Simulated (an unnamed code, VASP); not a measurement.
# CaMgB10O17 (borate glass) in two plane-wave programs, part 3 of 3

Wanted: the spread between two codes on one cell, functional and k mesh. Of the first pair: The structure shown is the start of the unnamed-code relaxation below; VASP solves that cell, so the two are compared at the walk's first step.

VASP 6.6.1 and the unnamed code.

So far. Step 3 (VASP: single point, PBE, start cell, pair 1): The run ends at a pressure of -6.74 GPa, with forces up to 3.7 eV/Å.

**6. VASP: single point, PBE, relaxed cell, pair 2**

Level of this step: PBE; plane waves and PAW (B, Ca_sv, Mg, O) (VASP).

The same cell, functional, mesh and smearing now go to VASP, with its own data sets.

Input file INCAR:

```
SYSTEM = CaMgB10O17
PREC = Accurate
ENCUT = 600
EDIFF = 1E-06
NELM = 120
ISMEAR = -1
SIGMA = 0.05
LREAL = .FALSE.
ALGO = Normal
GGA = PE
NBANDS = 92
LORBIT = 11
LWAVE = .FALSE.
LCHARG = .FALSE.
ISIF = 2
LASPH = .TRUE.
GGA_COMPAT = .FALSE.
EFERMI = MIDGAP
KPAR = 4
```

Input file POSCAR:

```
CaMgB10O17
1.0
    7.1683757688     -0.1646099156     -0.0178826161
   -0.1646099156      6.8330778700      0.1642169850
   -0.0178826161      0.1642169850      6.6992795621
B Ca Mg O
10 1 1 17
Direct
    0.2749236688      0.1980121539      0.3413184295
    0.2362788065      0.5693645943      0.8538507071
    0.7519585792      0.6450767362      0.6049727384
    0.4019674321      0.2422113560      0.9674015545
    0.2542621205      0.0534530200      0.6857947090
    0.7149127947      0.3005623524      0.7889923405
    0.2958354853      0.5654777927      0.4679091152
    0.8863503267      0.9807094358      0.7283999020
    0.1528848079      0.7585845016      0.1615808905
    0.9531941155      0.0483965351      0.2748445621
    0.6595902464      0.3817494484      0.2855513801
    0.5304870958      0.9203007525      0.3367710891
    0.2696529805      0.3944766112      0.9413436319
    0.3465568844      0.3813153786      0.4362837244
    0.0087396949      0.8645404024      0.2204401305
    0.2926009382      0.6991026405      0.2971716416
    0.7696379445      0.0765746695      0.3047431888
    0.6494405373      0.6800369561      0.4385049511
    0.0651425215      0.0509322071      0.7114844366
    0.3764165369      0.0855993730      0.8357537549
    0.0802418180      0.2048398611      0.2933731369
    0.7512783379      0.1068879772      0.7730458094
    0.1611848908      0.7115206677      0.9668773119
    0.4048617978      0.1590258495      0.1782389183
    0.3238898170      0.0392435012      0.4930199299
    0.2584019701      0.6328769418      0.6520313379
    0.5983929193      0.3503586593      0.9394385012
    0.7840367951      0.4419524339      0.6494267556
    0.8373301366      0.7826261909      0.7199454214
```

Input file KPOINTS:

```
Automatic mesh
0
Gamma
2 2 2
0 0 0
```

PAW data sets: B, Ca_sv, Mg and O (PBE family, release 64).

Launch:

```sh
> mpirun -np 4 vasp_std
```

What it wrote:

```text
[banner, memory and clock lines left out]
running    4 mpi-ranks, on    1 nodes
[...]
[... a notice as in an earlier step ...]

 LDA part: xc-table for (Slater+PW92), standard interpolation
 POSCAR, INCAR and KPOINTS ok, starting setup
[...]
entering main loop
       N       E                     dE             d eps       ncg     rms          rms(c)
DAV:   1     0.114261668395E+04    0.11426E+04   -0.82416E+04  1472   0.165E+03
DAV:   2    -0.149033220374E+03   -0.12916E+04   -0.12430E+04  1832   0.386E+02
DAV:   3    -0.245744777226E+03   -0.96712E+02   -0.96027E+02  1824   0.112E+02
DAV:   4    -0.247991045967E+03   -0.22463E+01   -0.22394E+01  2008   0.155E+01
[...]
DAV:  15    -0.225045337855E+03   -0.44575E-05   -0.30541E-05  1648   0.274E-02    0.130E-02
DAV:  16    -0.225045337306E+03    0.54875E-06   -0.21653E-05  1576   0.223E-02    0.475E-03
DAV:  17    -0.225045337860E+03   -0.55361E-06   -0.45331E-06  1504   0.102E-02
   1 F= -.22504534E+03 E0= -.22504534E+03  d E =-.330037E-20
```

From OUTCAR (step 6):

```text
  Total       -0.1707839     -0.4384827     -0.3195965     -0.3355062      0.3140091     -0.0790658
  in kB       -0.8348151     -2.1433633     -1.5622316     -1.6400001      1.5349193     -0.3864844
  external PRESSURE =      -1.5134700 kB  Pullay stress =       0.0000000 kB

 POSITION                                       TOTAL-FORCE (eV/Angst)
 -----------------------------------------------------------------------------------
      1.93206      1.36383      2.31419         0.029333      0.016178      0.013917
      1.58474      3.99184      5.80946        -0.034658      0.044100     -0.024489
      5.27332      4.38343      4.14537         0.061871     -0.006154      0.047777
      2.82428      1.74774      6.51348         0.035053     -0.001525      0.031146
      1.80158      0.43601      4.59856        -0.014399     -0.030402      0.005310
      5.06118      2.06565      5.32225         0.014683     -0.035951     -0.007690
      2.01921      3.89209      3.22222         0.017329      0.056077      0.004163
      6.17923      6.67498      5.02495        -0.004323     -0.005913      0.013743
      0.96818      5.18483      1.20431        -0.018159      0.022284     -0.025364
      6.81997      0.21893      1.83216        -0.039788     -0.032007     -0.002071
      4.66024      2.54684      1.96388         0.025184      0.002298     -0.018363
      3.64522      6.25647      2.39777        -0.016390      0.033357     -0.000286
      1.85121      2.80569      6.36628         0.019083     -0.024759      0.006811
      2.41368      2.62016      2.97921        -0.005099     -0.034834     -0.005677
[...]
-----------------------------------------------------------------------------------
    total drift:                               -0.000381     -0.001468      0.001473

  FREE ENERGIE OF THE ION-ELECTRON SYSTEM (eV)
  ---------------------------------------------------
  free  energy   TOTEN  =      -225.0453378595 eV

  energy  without entropy=     -225.0453378595  energy(sigma->0) =     -225.04533786

[... 1 part as in an earlier step ...]

[... 2 further parts left out ...]
[key lines of the parts left out:]
E-fermi :   2.6122
```

The run ends at a pressure of -0.15 GPa, with forces up to 0.097 eV/Å.

**7. Side by side**

What differs besides the data sets and the points named for the pairs above, as far as they apply: the data sets hold 152 valence electrons in the unnamed code (on its PAW soft_1 files) and 144 in VASP; the cutoff is 420 eV in the unnamed code and 600 eV in VASP; the unnamed code's pressure holds a Pulay correction, VASP's none. Total energies have different zeros and are not compared.

The two programs side by side:

```tsv
quantity	unnamed code	VASP	difference
pressure (GPa)	-0.15	-0.15	0.00
gap on the k mesh (eV)	4.670	4.662	+0.008
```

Forces on 7 of the 29 atoms, those with the largest forces and the largest differences (eV/Å; atoms numbered as in POSCAR):

```tsv
atom	unnamed code x, y, z	VASP x, y, z
B2	0.002, 0.000, -0.005	-0.035, 0.044, -0.024
B3	0.012, 0.006, -0.001	0.062, -0.006, 0.048
B7	-0.006, 0.010, -0.001	0.017, 0.056, 0.004
O17	0.000, -0.004, -0.013	-0.089, -0.036, 0.006
O18	0.003, -0.017, 0.023	-0.066, 0.046, -0.044
O25	0.002, 0.001, -0.007	0.047, -0.035, -0.053
O27	-0.017, -0.006, -0.008	-0.055, 0.012, 0.025
```

The forces differ by 27 meV/Å r.m.s., where the r.m.s. force is 0.009 eV/Å in the unnamed code and 0.027 eV/Å in VASP: the atoms lie near their places of rest in the unnamed code, so a percentage would say little (all taken over all components). A gap on the mesh is an upper bound, since the band edges may lie between its points.

**8. What came out**

```yaml
r_m_s_force_difference_single_point_pbe_start_cell_pair_1: 2.6 % of the r.m.s. force
r_m_s_force_difference_single_point_pbe_relaxed_cell_pair_2: 27 meV/Å
```

**Reading.** The r.m.s. force difference is 27 meV/Å (single point, PBE, relaxed cell, pair 2), beyond the 12 meV/Å picked in this series as the mark of a large difference. The data sets hold unlike numbers of valence electrons (152 in the unnamed code and 144 in VASP), so part of the differences may come from the potentials. What causes the difference of the single point, PBE, relaxed cell, pair 2 pair stays open here. Such differences can come from data sets, numerical settings and the points named under the comparisons, not from the functional's error against experiment.

[Lines on the potential files, build, host, timing and source positions are cut from VASP's logs without a mark.]

[Logs are printed without paths, hosts, clocks, repeated set-up lines and the standing remarks that a program may print on its own settings, such as how far it seeks lower states.]

[Hosts, paths, dates, database ids (printed as entryN), source tags and the programs' standing remarks are cut or masked in the printed files.]

[VASP runs that did not converge can be left out without a line of their own.]
